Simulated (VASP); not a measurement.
The cell holds one ZrO$_{2}$ (fluorite) (111) slab, with vacuum along c, ions free to move until forces fall under 0.03 eV/Å, no reconstruction beyond this cell, dipole correction on. Ionisation potential and electron affinity count from the cell's own band edges, surface states included.

Consider the following.

```xyz
15
Lattice="3.6193 0.0000 0.0000 -1.8096 3.1344 0.0000 0.0000 0.0000 29.8593" Properties=species:S:1:pos:R:3 pbc="T T T"
O      0.0000     0.0000     8.2580
O      1.8096     1.0448    11.2116
O      0.0000     2.0896     9.7940
O      0.0000     2.0896    14.1909
O     -1.8096     3.1344    12.7008
O      0.0000     0.0000    17.1585
O      1.8096     1.0448    15.6684
O      1.8096     1.0448    20.0653
O      0.0000     2.0896    18.6477
O      0.0000     0.0000    21.6013
Zr     1.8096     1.0448     9.0529
Zr     0.0000     2.0896    11.9607
Zr     0.0000     0.0000    14.9296
Zr     1.8096     1.0448    17.8986
Zr     0.0000     2.0896    20.8064
```

These are PBE GGA, VASP's PBE PAW potentials (set 64) (plane waves; VASP) values and carry that method's errors. Numerical set-up: 450 eV cut-off, 6×6×1 Γ-centred mesh, Gaussian smearing of 0.050 eV, potentials O Zr_sv.

Slab and bulk use different k-meshes, so the surface energy is good to a few per cent at best.

### Question
Predict its surface energy, ionisation potential, electron affinity.

### Answer

The surface energy is 0.82 J/m² and the ionisation potential comes out as 6.87 eV. The electron affinity is 3.41 eV.

The cell is a thin slab with vacuum, built from ZrO2 (fluorite, the high-temperature cubic form, which is unstable at 0 K; the monoclinic form is the stable one): (111) face.
